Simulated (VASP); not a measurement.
Method: LDA (Ceperley-Alder, Perdew-Zunger), VASP's LDA PAW potentials (set 64) (plane waves; VASP).

Input for VASP

### POSCAR
```
PbI2
1
    2.0923358681    -3.6240323403    -0.0000000000
    2.0923358681     3.6240323403     0.0000000000
    0.0000000000    -0.0000000000     6.5625731226
Pb I
1 2
Direct
  0.0000000000   0.0000000000   0.0000000000
  0.3333330000   0.6666670000   0.2961786727
  0.6666670000   0.3333330000   0.7038213273
```

**INCAR**
```
# general
SYSTEM =PbI2
PREC   =Accurate
ENCUT  =500   # plane-wave cut-off (eV)
LREAL  =.FALSE.   # projection in real space or not
LASPH  =.TRUE.   # aspherical one-centre terms

# electronic loop
EDIFF  =1E-6   # SCF stop (eV)
NELM   =100   # most electronic steps
ALGO   =Normal
LMAXMIX=4   # l cut-off of mixed one-centre charges

# smearing
ISMEAR =0
SIGMA  =0.05   # width (eV)

# ions
IBRION =2   # conjugate gradients
NSW    =40   # most ionic steps
ISIF   =3   # ions, shape and volume
EDIFFG =-0.02   # ionic stop
PSTRESS=50   # kbar

# output
LWAVE  =.FALSE.
LCHARG =.FALSE.
```

### KPOINTS
```
Automatic
0
Gamma
  6 6 4
```

POTCAR, in this order: Pb_d I (LDA.64 set). Program: vasp_std.

Q: What will the output report for the number of irreducible k-points (NKPTS), largest plane-wave count, number of space-group operations, FFT grid (NGX, NGY, NGZ)?

A: 
| Item | Result |
|---|---|
| number of irreducible k-points (NKPTS) | 24 |
| largest plane-wave count | 2544 |
| number of space-group operations | 12 |
| FFT grid (NGX, NGY, NGZ) | 32 × 32 × 48 |

The compound is PbI2 in the 1T layered structure. It was relaxed first under an external pressure of 5 GPa.
